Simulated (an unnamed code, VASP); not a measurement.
# Cross-check of Ga24Si23N24O46 (amorphous SiO2 against GaN(10-10), 10.3 A) between VASP and the unnamed code, part 2 of 2

One calculation is typed for both programs; each brings its own data sets. How far apart do they land? Of the first pair: The structure shown is the start of the unnamed-code relaxation below; VASP solves that cell, so the two are compared at the walk's first step.

VASP 6.6.1 and the unnamed code.

So far: The starting structure; the unnamed code: relaxation, PBE.

## Step 3: VASP: single point, PBE, start cell, pair 1

Level of this step: PBE; plane waves and PAW (Ga_d, N, Si, O) (VASP).

The same cell, functional, mesh and smearing now go to VASP, with its own data sets.

Lines of VASP's logs that name or quote its potential files are left out.

Contents of INCAR:

```
SYSTEM = Ga24Si23N24O46
PREC = Accurate
ENCUT = 520
EDIFF = 1E-06
NELM = 120
ISMEAR = -1
SIGMA = 0.025
LREAL = Auto
ALGO = Normal
GGA = PE
NBANDS = 496
LORBIT = 11
LWAVE = .FALSE.
LCHARG = .FALSE.
ISIF = 2
LASPH = .TRUE.
GGA_COMPAT = .FALSE.
EFERMI = MIDGAP
NCORE = 4
```

Contents of POSCAR:

```
Ga24Si23N24O46
1.0
   10.4600000000      0.0000000000      0.0000000000
    0.0000000000      9.6300000000      0.0000000000
    0.0000000000      0.0000000000     16.1386700000
Ga N Si O
24 24 23 46
Direct
    0.9375239006      0.9854205607      0.2792485378
    0.2077915870      0.9984215992      0.0433926711
    0.9730879541      0.1668120457      0.0929320694
    0.2063288719      0.1654413292      0.2474987096
    0.9618355641      0.3365732087      0.2599222860
    0.2202772467      0.3284319834      0.0937189991
    0.9659464627      0.5107684320      0.0920026248
    0.2185372849      0.4956074766      0.2265304390
    0.9887189293      0.6729075805      0.2574623559
    0.2006692161      0.6764485981      0.0670129571
    0.9648757170      0.8475389408      0.0925788804
    0.2126481836      0.8606126687      0.2216911307
    0.4836902486      0.0107476636      0.2564275743
    0.7212237094      0.0068847352      0.0313904430
    0.4608604207      0.1669158879      0.0966126701
    0.7220076482      0.1798130841      0.2026127308
    0.4766921606      0.3372689512      0.2698921287
    0.7100764818      0.3395430945      0.0392969185
    0.4682217973      0.5100934579      0.1027779860
    0.7125717017      0.5074350987      0.2107918434
    0.4523900574      0.6981723780      0.2898875806
    0.7167208413      0.6737590862      0.0399785112
    0.4611472275      0.8369262721      0.0976908258
    0.7158986616      0.8425337487      0.2034678198
    0.0313766730      0.0067082035      0.0385719517
    0.3035181644      0.0047975078      0.2921492291
    0.0299904398      0.1692523364      0.2102713545
    0.2801625239      0.1489823468      0.1107402283
    0.0541300191      0.3497300104      0.0361120216
    0.2962906310      0.3328868120      0.2609508714
[... 81 atom lines left out ...]
    0.7572562141      0.7705192108      0.8166782021
    0.5737476099      0.2284319834      0.6877704297
    0.3553728489      0.1942471443      0.6151188419
    0.1652390057      0.6852959502      0.3252622428
    0.7369311663      0.5785358255      0.5336375302
    0.4672657744      0.1549948079      0.9001113475
```

Contents of KPOINTS:

```
Automatic mesh
0
Gamma
1 1 1
0 0 0
```

Potentials, in the order of the species: Ga_d, N, Si and O (PBE family, release 64).

The run is started by

```bash
> mpirun -np 16 vasp_gam
```

Numbers of over 12 decimals in the logs are rounded to 6 here.

The program printed:

```text
[banner, memory and clock lines left out]
running   16 mpi-ranks, on    1 nodes
[...]
LDA part: xc-table for (Slater+PW92), standard interpolation
 POSCAR, INCAR and KPOINTS ok, starting setup
[...]
entering main loop
       N       E                     dE             d eps       ncg     rms          rms(c)
DAV:   1     0.197132814097E+05    0.19713E+05   -0.30469E+05  1000   0.255E+03
DAV:   2     0.470588031672E+04   -0.15007E+05   -0.14096E+05   992   0.776E+02
DAV:   3    -0.240229066921E+03   -0.49461E+04   -0.45919E+04  1392   0.335E+02
DAV:   4    -0.900749701480E+03   -0.66052E+03   -0.65057E+03  1416   0.130E+02
[...]
DAV:  23    -0.802927903158E+03    0.15846E-05   -0.12766E-05  1304   0.116E-02    0.149E-02
DAV:  24    -0.802927902009E+03    0.11488E-05   -0.36686E-06   952   0.984E-03    0.949E-03
DAV:  25    -0.802927901194E+03    0.81515E-06   -0.23285E-06   808   0.736E-03
   1 F= -.80292790E+03 E0= -.80291687E+03  d E =-.220701E-01
```

From OUTCAR (step 3):

```text
  FREE ENERGIE OF THE ION-ELECTRON SYSTEM (eV)
  ---------------------------------------------------
  free  energy   TOTEN  =      -802.9279011941 eV

  energy  without entropy=     -802.9058310824  energy(sigma->0) =     -802.91686614

[... 1 further part left out ...]
```

The run ends at a pressure of 1.83 GPa, with forces up to 1.6 eV/Å.

## Step 4: Differences

Known differences besides the potentials themselves: the cutoff is 420 eV in the unnamed code and 520 eV in VASP (PREC = Accurate, projectors in real space). Total energies have different zeros and are not compared.

Forces on 9 of the 117 atoms, those with the largest forces and the largest differences (eV/Å; atoms numbered as in POSCAR):

```
atom         unnamed x, y, z            VASP x, y, z
 Ga9    1.110, 0.152, -0.160    1.109, 0.154, -0.197
 N34  -0.218, -0.272, -0.296  -0.113, -0.300, -0.380
 N41    0.432, -0.065, 0.768    0.432, -0.069, 0.758
Si55     0.141, 0.166, 0.053    0.101, 0.087, -0.002
Si57   0.077, -0.126, -0.830   0.070, -0.133, -0.772
Si66    0.300, 0.903, -1.247    0.333, 0.960, -1.269
 O74    0.179, -0.082, 0.814    0.174, -0.048, 0.767
 O94    -0.085, 0.087, 0.830    -0.054, 0.046, 0.792
O115    -0.507, 0.192, 0.928    -0.600, 0.206, 1.059
```

The forces differ by 25 meV/Å r.m.s., which is 9.0 % of the r.m.s. force of 0.282 eV/Å (both taken over all components).

## Step 5: unnamed code: relaxation, PBE

This run makes the geometry at which the two programs are then compared. The cell compared in this pair holds 1667.36 Å³, against 1625.65 Å³ for the pair before.

The structure compared here is the end of the unnamed-code relaxation.

This is the run of step 2 again, met here at its other cell.

## Step 6: VASP: single point, PBE, cell relaxed in part, pair 2

The same cell, functional, mesh and smearing now go to VASP, with its own data sets.

INCAR: that of step 3 with these lines changed.

```diff
@@ -2,3 +2,3 @@
 PREC = Accurate
-ENCUT = 520
+ENCUT = 600
 EDIFF = 1E-06
```

Contents of POSCAR:

```
Ga24Si23N24O46
1.0
   10.4600000000      0.0000000000      0.0000000000
    0.0000000000      9.6300000000      0.0000000000
    0.0000000000      0.0000000000     16.5528460000
Ga N Si O
24 24 23 46
Direct
    0.9623600000      0.0143800000      0.2623300000
    0.2131900000      0.0025600000      0.0382700000
    0.9796600000      0.1714600000      0.0893200000
    0.2156200000      0.1675600000      0.2279400000
    0.9699700000      0.3418600000      0.2625500000
    0.2371100000      0.3296400000      0.0829100000
    0.9726100000      0.5136000000      0.0936300000
    0.2190400000      0.4982800000      0.2185300000
    0.0037300000      0.6848700000      0.2549600000
    0.2026800000      0.6735900000      0.0615600000
    0.9745700000      0.8519200000      0.0859300000
    0.2174400000      0.8556800000      0.2075700000
    0.4782800000      0.9948000000      0.2555300000
    0.7269700000      0.0097900000      0.0294000000
    0.4702900000      0.1649200000      0.1031900000
    0.7267000000      0.1740900000      0.2132700000
    0.4740700000      0.3334400000      0.2701700000
    0.7088300000      0.3390100000      0.0562800000
    0.4729700000      0.5088700000      0.1043200000
    0.7219600000      0.5116400000      0.2238700000
    0.4496900000      0.6953200000      0.2735800000
    0.7198300000      0.6757200000      0.0461300000
    0.4688700000      0.8370500000      0.0917100000
    0.7279600000      0.8454700000      0.2046700000
    0.0353100000      0.0135200000      0.0326300000
    0.2931800000      0.0026700000      0.2764800000
    0.0344300000      0.1800800000      0.2041900000
    0.2873700000      0.1484700000      0.1077600000
    0.0594900000      0.3520000000      0.0388200000
    0.2980500000      0.3357500000      0.2498400000
[... 81 atom lines left out ...]
    0.7609700000      0.7782100000      0.8105000000
    0.5676500000      0.2208200000      0.6825000000
    0.3401000000      0.1911900000      0.6303600000
    0.1650800000      0.6921900000      0.3227700000
    0.7440700000      0.5758300000      0.5360600000
    0.4853800000      0.1638400000      0.9038000000
```

KPOINTS is that of step 3.

The run is started by

```bash
> mpirun -np 16 vasp_gam
```

The program printed:

```text
[... set-up lines as in an earlier step ...]
 entering main loop
       N       E                     dE             d eps       ncg     rms          rms(c)
DAV:   1     0.208997701858E+05    0.20900E+05   -0.33058E+05   992   0.276E+03
DAV:   2     0.495456811515E+04   -0.15945E+05   -0.15051E+05   992   0.846E+02
DAV:   3    -0.190222164971E+03   -0.51448E+04   -0.47648E+04  1392   0.355E+02
DAV:   4    -0.894640031492E+03   -0.70442E+03   -0.69362E+03  1384   0.137E+02
[...]
DAV:  20    -0.805255890644E+03   -0.23887E-05   -0.39810E-05  1368   0.249E-02    0.999E-03
DAV:  21    -0.805255890222E+03    0.42155E-06   -0.13370E-05  1120   0.209E-02    0.380E-03
DAV:  22    -0.805255891213E+03   -0.99109E-06   -0.99954E-06  1128   0.115E-02
   1 F= -.80525589E+03 E0= -.80525589E+03  d E =-.266166E-10
```

From OUTCAR (step 6):

```text
  FREE ENERGIE OF THE ION-ELECTRON SYSTEM (eV)
  ---------------------------------------------------
  free  energy   TOTEN  =      -805.2558912130 eV

  energy  without entropy=     -805.2558912130  energy(sigma->0) =     -805.25589121

[... 1 part as in an earlier step ...]
```

The run ends at a pressure of 0.41 GPa, with forces up to 0.17 eV/Å.

## Step 7: Differences

What differs besides the data sets and the points named for the pairs above, as far as they apply: the cutoff is 420 eV in the unnamed code and 600 eV in VASP (PREC = Accurate, projectors in real space). Total energies have different zeros and are not compared.

Both answers:

```
              quantity  unnamed  VASP  difference
        pressure (GPa)    0.49   0.41       +0.08
gap on the k mesh (eV)   1.282  1.268      +0.013
```

Forces on 7 of the 117 atoms, those with the largest forces and the largest differences (eV/Å; atoms numbered as in POSCAR):

```
atom        unnamed x, y, z           VASP x, y, z
 N34   0.039, 0.011, -0.023  0.125, -0.013, -0.104
Si54  -0.017, -0.024, 0.014   0.056, -0.020, 0.060
Si55  -0.039, 0.013, -0.048  -0.073, 0.004, -0.126
Si67   -0.007, 0.006, 0.003    0.081, 0.007, 0.013
 O90  -0.016, -0.009, 0.010  -0.075, -0.019, 0.041
O114   0.001, 0.005, -0.010   0.058, 0.049, -0.028
O115  -0.017, -0.004, 0.027   -0.074, 0.011, 0.156
```

The forces differ by 25 meV/Å r.m.s., which is 88.6 % of the r.m.s. force of 0.028 eV/Å (both taken over all components). A gap on the mesh is an upper bound, since the band edges may lie between its points.

## Step 8: Results

| Item | Value |
| --- | --- |
| r.m.s. force difference (single point, PBE, start cell, pair 1) | 9.0 % of the r.m.s. force |
| r.m.s. force difference (single point, PBE, cell relaxed in part, pair 2) | 25 meV/Å |

In words: The r.m.s. force difference is 9.0 % of the r.m.s. force (single point, PBE, start cell, pair 1), beyond the 3 % picked in this series as the mark of a large difference. What causes the difference of the single point, PBE, start cell, pair 1 pair stays open here. What causes the difference of the single point, PBE, cell relaxed in part, pair 2 pair stays open here. How closely two codes agree says nothing of how well the functional describes the real material.

[Lines on the potential files, build, host, timing and source positions are cut from VASP's logs without a mark.]

[Logs are printed without paths, hosts, clocks, repeated set-up lines and the standing remarks that a program may print on its own settings, such as how far it seeks lower states.]

[Hosts, paths, dates, database ids (printed as entryN), source tags and the programs' standing remarks are cut or masked in the printed files.]

[VASP runs that did not converge can be left out without a line of their own.]
